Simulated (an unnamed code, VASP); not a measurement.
# Two plane-wave programs on BaMg2B2

```
Ba Mg B
1.0
     0.00000    4.44148    0.00000
     4.44148    0.00000    0.00000
     2.22074    2.22074   -4.64032
Ba Mg B
1 2 2
Cartesian
  0.0000 0.0000 0.0000
  2.2207 4.4415 -2.3202
  4.4415 2.2207 -2.3202
  2.2207 2.2207 -0.8268
  4.4415 4.4415 -3.8135
```

The cell was built by a generator and needn't be a form met in nature.

Alike in both runs: functional PBE; k mesh 7 × 7 × 7; no spin polarisation.

The unnamed code relaxed the structure, and its values are those at the end. VASP's run is a single point on that final structure, the one shown.

```csv
,VASP,unnamed code
version,VASP 6.6.1,unnamed code
potentials or method,"VASP PAW PBE potentials, release 64 (Ba_sv, Mg, B)",PAW plane waves
plane-wave cutoff (eV),520,420
occupations,"fermi-dirac, width 0.1 eV",fermi-dirac
valence electrons in the cell,20,36
```

The unnamed code gave:

```
pressure (GPa)                     : 0.0
rms of the force components (eV/Å) : 0.000
```

**Question.** Which values does VASP return?

**Answer.** Pressure (GPa): 0.4; rms of the force components (eV/Å): 0.010.

The two sets of potentials don't hold the same shells in valence.

Spin-orbit coupling is left out, which matters for the levels of Ba.

Time and hardware:

|  | unnamed code | VASP |
| --- | --- | --- |
| wall time | 43 s | not given |
| run on | 2 threads | 1 core |
| processor | Arm Neoverse V2 | Intel Xeon 6975P-C (Granite Rapids) |
| launch command | `dft run input.yaml --threads 2 --pin off --max-ram 3584MiB --backend cpu --events-out ev --progress --plain --runs-dir out` | `mpirun -np 1 vasp_std > vasp.out` |

Each run was timed once on a shared host, so it is rough. The unnamed code's time covers its whole relaxation, of 9 steps. The unnamed code was a development build. These times show the scale of the cost.
